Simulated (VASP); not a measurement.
Here is a VASP 6.6.1 calculation.

File INCAR:

```
PREC = Accurate
ENCUT = 400
EDIFF = 1E-6
ISMEAR = 0
SIGMA = 0.005
LREAL = F
LASPH = T
NELM = 100
ALGO = Fast
ISIF = 2
LWAVE = F
LCHARG = F
GGA = MK
LUSE_VDW = T
AGGAC = 0.0
PARAM1 = 0.1234
PARAM2 = 1.0
NBANDS = 28
ISYM = 0
```

File KPOINTS:

```
Automatic mesh
0
Gamma
  1 1 1
```

The input POSCAR:

```
ZrCl4
1.0
   13.7674073818      0.0000000000      0.0000000000
    0.0000000000     14.2674073818      0.0000000000
    0.0000000000      0.0000000000     14.7674073818
Zr Cl
1 4
Direct
    0.5027000000      0.5045000000      0.5009000000
    0.3938000000      0.3967000000      0.4403000000
    0.5940000000      0.4329000000      0.6142000000
    0.6057000000      0.5575000000      0.3869000000
    0.4172000000      0.6309000000      0.5612000000
```

Potentials or basis: VASP PAW PBE potentials, release 64 (Zr_sv, Cl).

The run is started by

```bash
$ cat potpaw_PBE.64/Zr_sv/POTCAR potpaw_PBE.64/Cl/POTCAR > POTCAR
$ mpirun -np 4 vasp_gam > vasp.out
```

Predict the largest force.

0.060 eV/Å.

Predict the gap between the frontier levels.

4.77 eV.

Forces in eV/Å, atoms in the order of the input:
```
Zr  -0.008  0.028  0.015
Cl   0.008  0.007  0.009
Cl  -0.021  0.017 -0.023
Cl  -0.011 -0.006  0.018
Cl   0.032 -0.047 -0.019
```

Caveat: the PAW data sets were made with another functional, which shifts forces and pressure a little.

The optB86b-vdW single point behind this (5 atoms in its input) needed 5.5 min on 4 MPI ranks of AMD EPYC 9R14 (Zen 4). The host was shared, so the time is rough.
